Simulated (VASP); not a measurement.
Given:

```yaml
crystal:
  lattice:
    - [0.00000, 2.25204, 2.25204]
    - [2.25204, 0.00000, 2.25204]
    - [2.25204, 2.25204, 0.00000]
  atoms:
    - { symbol: Nb, position: [0.00000, 0.00000, 0.00000] }
    - { symbol: C, position: [0.50000, 0.50000, 0.50000] }
```

Level of theory: vdW-DF-cx, VASP's PBE PAW potentials (set 64) (plane waves; VASP). Settings: 520 eV cut-off, 14×14×14 Γ-centred mesh, first-order Methfessel-Paxton smearing of 0.10 eV, potentials Nb_sv C.

### Question
Give the stress tensor in GPa (positive for a compressed cell).

### Answer

```
-8.78   0.00   0.00
 0.00  -8.78   0.00
 0.00   0.00  -8.78
```
The pressure is its mean diagonal, -8.78 GPa.

The compound is NbC in the rock salt structure. This cell is one point of a volume scan, at 1.03 of the reference volume. The electron count is odd and the run is not spin-polarised, which forces a metal.
